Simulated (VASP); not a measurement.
# NiMoIrPdW (P3m1) in VASP: further runs, part 2 of 3

VASP 6.6.1. The steps go on from the part before.

**3. Single point, PBE+D3(BJ), collinear spin, ferromagnetic start**

This run uses another cell than the first one, of 15.70 Å³/atom.

The input, INCAR:

```
PREC = Accurate
ENCUT = 520
EDIFF = 1E-6
ISMEAR = -1
SIGMA = 0.05
LREAL = F
LASPH = T
NELM = 150
ALGO = Normal
ISIF = 2
LWAVE = F
LCHARG = F
ISPIN = 2
MAGMOM = 1 1 0 0.6 0
LORBIT = 11
LMAXMIX = 4
GGA = PE
IVDW = 12
NBANDS = 40
```

The input, KPOINTS:

```
Automatic mesh
0
Gamma
  5 5 4
```

The input, POSCAR:

```
NiMoIrPdW
1.0
    4.1078626981      0.0000000000      0.0000000000
   -2.0539313491      3.5575134518      0.0000000000
    0.0000000000      0.0000000000      5.3719388987
Ni Mo Pd Ir W
1 1 1 1 1
Direct
    0.0000000000      0.0000000000      0.0166326296
    0.6666666667      0.3333333333      0.4641395364
    0.3333333333      0.6666666667      0.7454991853
    0.3333333333      0.6666666667      0.2576285423
    0.6666666667      0.3333333333      1.0005401063
```

Potentials or basis: VASP PAW PBE potentials, release 64 (Ni, Mo_sv, Pd, Ir, W_sv).

Launch:

```
> cat potpaw_PBE.64/Ni/POTCAR potpaw_PBE.64/Mo_sv/POTCAR potpaw_PBE.64/Pd/POTCAR potpaw_PBE.64/Ir/POTCAR potpaw_PBE.64/W_sv/POTCAR > POTCAR
> mpirun -np 1 vasp_std > vasp.out
```

OUTCAR:

```text
PREC = Accurate
   ENCUT = 520
   EDIFF = 1E-6
   ISMEAR = -1
   LREAL = F
   LASPH = T
   NELM = 150
   ISIF = 2
   ISPIN = 2
   LORBIT = 11
   GGA = PE
   IVDW = 12
 IVDW          = 12

 ion  position               nearest neighbor table
   1  0.000  0.000  0.017-   5 2.37   5 2.37   5 2.37   4 2.70   4 2.70   4 2.70   3 2.78   3 2.78
                             3 2.78
   2  0.667  0.333  0.464-   5 2.49   4 2.62   4 2.62   4 2.62   3 2.81   3 2.81   3 2.81   5 2.88

   3  0.333  0.667  0.745-   4 2.62   5 2.74   5 2.74   5 2.74   4 2.75   1 2.78   1 2.78   1 2.78
                             2 2.81   2 2.81   2 2.81
   4  0.333  0.667  0.258-   2 2.62   2 2.62   2 2.62   3 2.62   1 2.70   1 2.70   1 2.70   5 2.74
                             5 2.74   5 2.74   3 2.75
   5  0.667  0.333  0.001-   1 2.37   1 2.37   1 2.37   2 2.49   3 2.74   3 2.74   3 2.74   4 2.74
                             4 2.74   4 2.74   2 2.88

  LATTYP: Found a hexagonal cell.
 ALAT       =     4.1078626981
 C/A-ratio  =     1.3077211420

  Lattice vectors:

 A1 = (   4.1078626981,   0.0000000000,   0.0000000000)
 A2 = (  -2.0539313491,   3.5575134518,   0.0000000000)
 A3 = (   0.0000000000,   0.0000000000,   5.3719388987)

Analysis of symmetry for initial positions (statically):
=====================================================================
 Subroutine PRICEL returns:
 Original cell was already a primitive cell.

 Routine SETGRP: Setting up the symmetry group for a
 hexagonal supercell.

 Subroutine GETGRP returns: Found  6 space group operations
 (whereof  6 operations were pure point group operations)
 out of a pool of 24 trial point group operations.

The static configuration has the point symmetry C_3v.

Analysis of symmetry for dynamics (positions and initial velocities):
=====================================================================
 Subroutine PRICEL returns:
 Original cell was already a primitive cell.

 Routine SETGRP: Setting up the symmetry group for a
 hexagonal supercell.

 Subroutine GETGRP returns: Found  6 space group operations
[... 171 lines left out ...]

 spin component 1

 k-point     1 :       0.0000    0.0000    0.0000
  band No.  band energies     occupation
      1     -64.7007      1.00000
      2     -51.5105      1.00000
      3     -29.0635      1.00000
      4     -28.9537      1.00000
      5     -28.9537      1.00000
      6     -25.6415      1.00000
[... 720 lines left out ...]
     39      15.6212      0.00000
     40      20.5814      0.00000
 Fermi energy:         9.4999275490

 spin component 2

 k-point     1 :       0.0000    0.0000    0.0000
  band No.  band energies     occupation
      1     -64.7007      1.00000
      2     -51.5105      1.00000
      3     -29.0635      1.00000
      4     -28.9537      1.00000
      5     -28.9537      1.00000
      6     -25.6415      1.00000
[... 720 lines left out ...]
     39      15.6212      0.00000
     40      20.5815      0.00000

------------------------ aborting loop because EDIFF is reached ----------------------------------------

 Edisp (eV)   -2.98816

 E8    (eV) :    -1.4007

  FORCE on cell =-STRESS in cart. coord.  units (eV):
  Direction    XX          YY          ZZ          XY          YZ          ZX
  --------------------------------------------------------------------------------------
  -------------------------------------------------------------------------------------
  Total       0.17186     0.17186     0.14606    -0.00000     0.00000     0.00000
  in kB       3.50737     3.50737     2.98084    -0.00000     0.00000     0.00000
  external pressure =        3.33 kB  Pullay stress =        0.00 kB

 VOLUME and BASIS-vectors are now :
 -----------------------------------------------------------------------------
  energy-cutoff  :      520.00
  volume of cell :       78.50
      direct lattice vectors                 reciprocal lattice vectors
     4.107862698  0.000000000  0.000000000     0.243435595  0.140547606  0.000000000
    -2.053931349  3.557513452  0.000000000     0.000000000  0.281095213  0.000000000
     0.000000000  0.000000000  5.371938899     0.000000000  0.000000000  0.186152527

 POSITION                                       TOTAL-FORCE (eV/Angst)
 -----------------------------------------------------------------------------------
      0.00000      0.00000      0.08935         0.000000     -0.000000      0.002037
      2.05393      1.18584      2.49333        -0.000000      0.000000      0.036968
     -0.00000      2.37168      4.00478         0.000000     -0.000000     -0.008176
     -0.00000      2.37168      1.38396         0.000000      0.000000      0.010493
      2.05393      1.18584      0.00290        -0.000000     -0.000000     -0.041322
 -----------------------------------------------------------------------------------
    total drift:                               -0.000002      0.000001     -0.000371

  FREE ENERGIE OF THE ION-ELECTRON SYSTEM (eV)
  ---------------------------------------------------
  free  energy   TOTEN  =       -45.5115156637 eV

  energy  without entropy=      -45.4969413776  energy(sigma->0) =      -45.50422852

 total charge

# of ion       s       p       d       tot
------------------------------------------
    1        0.544   0.550   8.404   9.498
    2        2.356   6.138   3.924  12.418
    3        0.594   0.626   8.432   9.652
    4        0.761   0.724   6.999   8.484
    5        2.447   6.323   3.359  12.129
--------------------------------------------------
tot          6.702  14.361  31.117  52.180

 magnetization (x)

# of ion       s       p       d       tot
------------------------------------------
    1        0.000   0.000  -0.000   0.000
    2       -0.000   0.000   0.000   0.000
    3       -0.000  -0.000  -0.000  -0.000
    4       -0.000  -0.000  -0.000  -0.000
    5       -0.000  -0.000  -0.000  -0.000
--------------------------------------------------
tot         -0.000   0.000  -0.000  -0.000
```

It took 2.6 min on 1 thread of Intel Xeon 8481C, shared host; peak memory 0.3 GiB.

Results:

* Free energy: -45.5115 eV
* Pressure: 0.3 GPa
* Largest force: 0.041 eV/Å
* Net moment: 0.00 μB per cell
* Valence electrons inside the program's atomic spheres: Ni 9.50; Mo 12.42; Pd 9.65; Ir 8.48; W 12.13
* Dispersion energy per atom: -0.598 eV

Forces in eV/Å, atoms in the order of the input:
```
Ni   0.000  0.000  0.002
Mo   0.000  0.000  0.037
Pd   0.000  0.000 -0.008
Ir   0.000  0.000  0.010
W    0.000  0.000 -0.041
```

Caveat: the moments typed at the start vanished in this run; spin-orbit coupling is left out, which moves the levels of the heavy elements.

**4. Single point, PBE, non-collinear spin, typed start, spin-orbit coupling**

This run uses another cell than the first one, of 16.13 Å³/atom.

The input, INCAR:

```
PREC = Accurate
ENCUT = 520
EDIFF = 1E-7
ISMEAR = -1
SIGMA = 0.05
LREAL = False
LASPH = True
NELM = 150
ALGO = Normal
ISIF = 2
LWAVE = False
LCHARG = False
MAGMOM = 0.707 0.707 0 0.707 0.707 0 0 0 0 0.424 0.424 0 0 0 0
LORBIT = 11
LSORBIT = True
GGA_COMPAT = False
LORBMOM = True
LMAXMIX = 4
GGA = PE
NBANDS = 72
```

The input, KPOINTS:

```
Automatic mesh
0
Gamma
  4 4 3
```

The input, POSCAR:

```
NiMoIrPdW
1.0
    4.1467000000      0.0000000000      0.0000000000
   -2.0733500000      3.5911500000      0.0000000000
    0.0000000000      0.0000000000      5.4162900000
Ni Mo Pd Ir W
1 1 1 1 1
Direct
    0.0000000000      0.0000000000      0.0222100000
    0.6666700000      0.3333300000      0.4599600000
    0.3333300000      0.6666700000      0.7460100000
    0.3333300000      0.6666700000      0.2564100000
    0.6666700000      0.3333300000      0.9998500000
```

Launch:

```
> cat potpaw_PBE.64/Ni/POTCAR potpaw_PBE.64/Mo_sv/POTCAR potpaw_PBE.64/Pd/POTCAR potpaw_PBE.64/Ir/POTCAR potpaw_PBE.64/W_sv/POTCAR > POTCAR
> mpirun -np 1 vasp_ncl > vasp.out
```

Run time: 20 min. Hardware: 1 thread of Intel Xeon 8481C, shared host; peak memory 0.67 GiB.

Results (log left out):

```yaml
Free_energy: -44.0183 eV
Pressure: 0.2 GPa
Largest_force: 0.343 eV/Å
Net_moment: 0.00 μB per cell
Valence_electrons_inside_the_program's_atomic_spheres: Ni 9.45; Mo 12.37; Pd 9.58; Ir 8.41; W 12.09
```

Forces on the atoms (eV/Å):
```
Ni   0.000  0.000  0.081
Mo   0.000  0.000  0.298
Pd   0.000  0.000  0.024
Ir   0.000  0.000 -0.059
W    0.000  0.000 -0.343
```

Stress tensor (GPa, compression positive):
```
 0.85  0.00  0.00
 0.00  0.85  0.00
 0.00  0.00 -1.09
```

Moments on the atoms (μB; x, y, z):
```
Ni  0.00 0.00 0.00
Mo  0.00 0.00 0.00
Pd  0.00 0.00 0.00
Ir  0.00 0.00 0.00
W   0.00 0.00 0.00
```

Caveat: the k points lie up to 0.44 Å⁻¹ apart.

**5. Single point, PBE, collinear spin, ferromagnetic start**

This run uses another cell than the first one, of 15.78 Å³/atom.

The input, INCAR:

```
SYSTEM = NiMoIrPdW
PREC = Accurate
ENCUT = 520
EDIFF = 1E-6
ISMEAR = -1
SIGMA = 0.05
LREAL = .False.
LASPH = .True.
NELM = 150
ALGO = Normal
ISIF = 2
LWAVE = .False.
LCHARG = .False.
ISPIN = 2
MAGMOM = 1 1 0 0.6 0
LORBIT = 11
LMAXMIX = 4
GGA = PE
NBANDS = 40
```

The input, KPOINTS:

```
Automatic mesh
0
Gamma
  5 5 4
  0 0 0
```

The input, POSCAR:

```
NiMoIrPdW
1.0
    4.1134626622      0.0000000000      0.0000000000
   -2.0567313311      3.5623631630      0.0000000000
    0.0000000000      0.0000000000      5.3831908925
Ni Mo Pd Ir W
1 1 1 1 1
Direct
    0.0000000000      0.0000000000      0.0198560918
    0.6666666667      0.3333333333      0.4617717534
    0.3333333333      0.6666666667      0.7456709891
    0.3333333333      0.6666666667      0.2575807933
    0.6666666667      0.3333333333      0.9995603724
```

Potentials or basis: VASP PAW PBE potentials, release 64 (Ni, Mo_sv, Pd, Ir, W_sv).

Launch:

```
> cat potpaw_PBE.64/Ni/POTCAR potpaw_PBE.64/Mo_sv/POTCAR potpaw_PBE.64/Pd/POTCAR potpaw_PBE.64/Ir/POTCAR potpaw_PBE.64/W_sv/POTCAR > POTCAR
> mpirun -np 1 vasp_std > vasp.out
```

OUTCAR:

```text
SYSTEM = NiMoIrPdW
   PREC = Accurate
   ENCUT = 520
   EDIFF = 1E-6
   ISMEAR = -1
   LREAL = .False.
   LASPH = .True.
   NELM = 150
   ISIF = 2
   ISPIN = 2
   LORBIT = 11
   GGA = PE

 ion  position               nearest neighbor table
   1  0.000  0.000  0.020-   5 2.38   5 2.38   5 2.38   4 2.70   4 2.70   4 2.70   3 2.80   3 2.80
                             3 2.80
   2  0.667  0.333  0.462-   5 2.49   4 2.62   4 2.62   4 2.62   3 2.82   3 2.82   3 2.82   5 2.90

   3  0.333  0.667  0.746-   4 2.63   5 2.74   5 2.74   5 2.74   4 2.76   1 2.80   1 2.80   1 2.80
                             2 2.82   2 2.82   2 2.82
   4  0.333  0.667  0.258-   2 2.62   2 2.62   2 2.62   3 2.63   1 2.70   1 2.70   1 2.70   5 2.75
                             5 2.75   5 2.75   3 2.76
   5  0.667  0.333  1.000-   1 2.38   1 2.38   1 2.38   2 2.49   3 2.74   3 2.74   3 2.74   4 2.75
[... 1695 lines left out ...]
      0.00000      0.00000      0.10689         0.000000      0.000000      0.001275
      2.05673      1.18745      2.48581         0.000000     -0.000000      0.039840
     -0.00000      2.37491      4.01409         0.000000     -0.000000     -0.005301
     -0.00000      2.37491      1.38661         0.000000     -0.000000      0.000523
      2.05673      1.18745      5.38082        -0.000000     -0.000000     -0.036337
 -----------------------------------------------------------------------------------
    total drift:                               -0.000003      0.000002     -0.000512

  FREE ENERGIE OF THE ION-ELECTRON SYSTEM (eV)
  ---------------------------------------------------
  free  energy   TOTEN  =       -42.5372230108 eV

  energy  without entropy=      -42.5224291360  energy(sigma->0) =      -42.52982607

 total charge

# of ion       s       p       d       tot
------------------------------------------
    1        0.542   0.547   8.402   9.490
    2        2.355   6.137   3.920  12.413
    3        0.590   0.615   8.430   9.635
    4        0.759   0.722   6.997   8.478
    5        2.446   6.320   3.354  12.120
--------------------------------------------------
tot          6.692  14.341  31.103  52.136

 magnetization (x)

# of ion       s       p       d       tot
------------------------------------------
    1        0.000   0.000  -0.000  -0.000
    2       -0.000   0.000   0.000   0.000
    3       -0.000  -0.000  -0.000  -0.000
    4       -0.000  -0.000  -0.000  -0.000
    5       -0.000  -0.000  -0.000  -0.000
--------------------------------------------------
tot         -0.000   0.000  -0.000  -0.000
```

OSZICAR:

```text
N       E                     dE             d eps       ncg     rms          rms(c)
DAV:   1     0.654964805975E+03    0.65496E+03   -0.28938E+04  2792   0.159E+03
DAV:   2    -0.172692321855E+01   -0.65669E+03   -0.62938E+03  2760   0.481E+02
DAV:   3    -0.442984119738E+02   -0.42571E+02   -0.39612E+02  3184   0.130E+02
DAV:   4    -0.454549062531E+02   -0.11565E+01   -0.11525E+01  3104   0.223E+01
DAV:   5    -0.454831044832E+02   -0.28198E-01   -0.28195E-01  3792   0.334E+00    0.312E+01
DAV:   6    -0.489054018261E+02   -0.34223E+01   -0.61300E+01  2936   0.993E+01    0.267E+01
DAV:   7    -0.428571778617E+02    0.60482E+01   -0.17799E+01  3320   0.767E+01    0.104E+01
DAV:   8    -0.428724238217E+02   -0.15246E-01   -0.57778E+00  3728   0.246E+01    0.468E+00
DAV:   9    -0.425538995092E+02    0.31852E+00   -0.14637E+00  3928   0.127E+01    0.191E+00
DAV:  10    -0.425489646687E+02    0.49348E-02   -0.88647E-02  3808   0.272E+00    0.162E+00
DAV:  11    -0.425390397390E+02    0.99249E-02   -0.34277E-02  3640   0.259E+00    0.560E-01
DAV:  12    -0.425374626953E+02    0.15770E-02   -0.47011E-03  3392   0.626E-01    0.265E-01
DAV:  13    -0.425372537302E+02    0.20897E-03   -0.90810E-04  4024   0.385E-01    0.997E-02
DAV:  14    -0.425372260392E+02    0.27691E-04   -0.13950E-04  3272   0.114E-01    0.530E-02
DAV:  15    -0.425372243291E+02    0.17101E-05   -0.39980E-05  3696   0.705E-02    0.237E-02
DAV:  16    -0.425372230534E+02    0.12757E-05   -0.12817E-05  3016   0.526E-02    0.642E-03
DAV:  17    -0.425372230108E+02    0.42645E-07   -0.20355E-06  1888   0.220E-02
   1 F= -.42537223E+02 E0= -.42529826E+02  d E =-.147939E-01  mag=    -0.0000
```

It took 87 s on 1 thread of Intel Xeon Platinum 8488C (Sapphire Rapids), shared host; peak memory 0.29 GiB.

Results:

```
Free energy                                           : -42.5372 eV
Pressure                                              : 5.3 GPa
Largest force                                         : 0.040 eV/Å
Net moment                                            : 0.00 μB per cell
Valence electrons inside the program's atomic spheres : Ni 9.49; Mo 12.41; Pd 9.63; Ir 8.48; W 12.12
```

Forces in eV/Å, atoms in the order of the input:
```
Ni   0.000  0.000  0.001
Mo   0.000  0.000  0.040
Pd   0.000  0.000 -0.005
Ir   0.000  0.000  0.001
W    0.000  0.000 -0.036
```

Levels at points of the mesh, in eV from the Fermi level:
Spin up:
| k point | band 26 | band 27 | band 28 | band 29 | band 30 | band 31 |
| --- | --- | --- | --- | --- | --- | --- |
| (0.00, 0.00, 0.00) | -1.43 | -1.43 | -0.75 | 0.88 | 0.88 | 2.10 |
| (0.00, 0.00, 0.50) | -0.47 | -0.47 | -0.32 | 0.48 | 0.74 | 0.74 |
Spin down:
```tsv
k point	band 26	band 27	band 28	band 29	band 30	band 31
(0.00, 0.00, 0.00)	-1.43	-1.43	-0.75	0.88	0.88	2.10
(0.00, 0.00, 0.50)	-0.47	-0.47	-0.32	0.48	0.74	0.74
```

Caveat: the cell stands under pressure; the moments typed at the start vanished in this run; spin-orbit coupling is left out, which moves the levels of the heavy elements.

(Continued in part 3 of 3.)
